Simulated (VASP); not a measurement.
Calculation: exact exchange on PBE orbitals, VASP's PBE PAW potentials (set 64) (plane waves; VASP).

A VASP calculation is set up with these files.

### KPOINTS
```
Automatic mesh
0
Gamma
4 4 4
0 0 0
```

### INCAR
```
SYSTEM = GaP
PREC = Normal; ENCUT = 500; LREAL = F
LASPH = T; ISYM = 3
EDIFF = 1E-8; NELM = 1; ALGO = Eigenval
ISMEAR = 0; SIGMA = 0.01
GGA = PE; AGGAC = 0.0; ALDAC = 0.0
LHFCALC = T; AEXX = 1.0; PRECFOCK = Normal
LWAVE = F; LCHARG = F
```

File POSCAR:
```
GaP
1
    0.0000000000     2.7958110000     2.7958110000
    2.7958110000     0.0000000000     2.7958110000
    2.7958110000     2.7958110000     0.0000000000
Ga P
1 1
Direct
  0.0000000000   0.0000000000   0.0000000000
  0.2500000000   0.2500000000   0.2500000000
```

POTCAR, in this order: Ga_d_GW P_GW (PBE.64 set). Program: vasp_std. Read from the step before: WAVECAR.

Output

File OUTCAR:
```
 ion  position               nearest neighbor table
   1  0.000  0.000  0.000-   2 2.42   2 2.42   2 2.42   2 2.42
   2  0.250  0.250  0.250-   1 2.42   1 2.42   1 2.42   1 2.42
  LATTYP: Found a face centered cubic cell.
 ALAT       =     5.5916220000
 Subroutine PRICEL returns:
 Original cell was already a primitive cell.
 Subroutine GETGRP returns: Found 24 space group operations
The static configuration has the point symmetry T_d .
The dynamic configuration has the point symmetry T_d .
 Subroutine INISYM returns: Found 24 space group operations
 Subroutine IBZKPT returns following result:
 Found      8 irreducible k-points:

 Following reciprocal coordinates:
            Coordinates               Weight
  0.000000  0.000000  0.000000      1.000000
  0.250000  0.000000  0.000000      8.000000
  0.500000  0.000000  0.000000      4.000000
  0.250000  0.250000  0.000000      6.000000
  0.500000  0.250000  0.000000     24.000000
 -0.250000  0.250000  0.000000     12.000000
  0.500000  0.500000  0.000000      3.000000
 -0.250000  0.500000  0.250000      6.000000
 Subroutine IBZKPT_HF returns following result:
   k-points           NKPTS =      8   k-points in BZ     NKDIM =     64   number of bands    NBANDS=     13
   number of dos      NEDOS =    301   number of ions     NIONS =      2
   total plane-waves  NPLWV =  13824
   dimension x,y,z NGX =    24 NGY =   24 NGZ =   24
   dimension x,y,z NGXF=    48 NGYF=   48 NGZF=   48
   ions per type =               1   1
   PREC   = normal    normal or accurate (medium, high low for compatibility)
   ISTART =      1    job   : 0-new  1-cont  2-samecut
   ICHARG =      0    charge: 1-file 2-atom 10-const
   ISPIN  =      1    spin polarized calculation?
   LNONCOLLINEAR =      F non collinear calculations
   LSORBIT =      F    spin-orbit coupling
   INIWAV =      1    electr: 0-lowe 1-rand  2-diag
   ENCUT  =  500.0 eV  36.75 Ry    6.06 a.u.   7.21  7.21  7.21*2*pi/ulx,y,z
   NELM   =      1;   NELMIN=  2; NELMDL=  0     # of ELM steps
...
```

**OSZICAR**
```
       N       E                     dE             d eps       ncg     rms          rms(c)
EIG:   1    -0.162410068909E+02   -0.16241E+02    0.00000E+00     0   0.000E+00
   1 F= -.16241007E+02 E0= -.16241007E+02  d E =-.245092E-46
```

OUTCAR:
```
------------------------ aborting loop because EDIFF is reached ----------------------------------------
  volume of cell :       43.71
      direct lattice vectors                 reciprocal lattice vectors
     0.000000000  2.795811000  2.795811000    -0.178838984  0.178838984  0.178838984
     2.795811000  0.000000000  2.795811000     0.178838984 -0.178838984  0.178838984
     2.795811000  2.795811000  0.000000000     0.178838984  0.178838984 -0.178838984
  FREE ENERGIE OF THE ION-ELECTRON SYSTEM (eV)
  ---------------------------------------------------
  free  energy   TOTEN  =       -16.2410068909 eV

  energy  without entropy=      -16.2410068909  energy(sigma->0) =      -16.24100689

  exchange ACFDT corr.  =         0.00000000  see jH, gK, PRB 81, 115126
```
(Selected blocks of OUTCAR.)

The energy is the Hartree-Fock energy evaluated on PBE orbitals; it contains no correlation energy.

The compound is GaP in the zinc blende structure. This cell is one point of a volume scan, at 1.08 of the reference volume. The k-mesh is coarse (spacing up to 0.49 per Å, 2π included), so the numbers may not be converged in it.
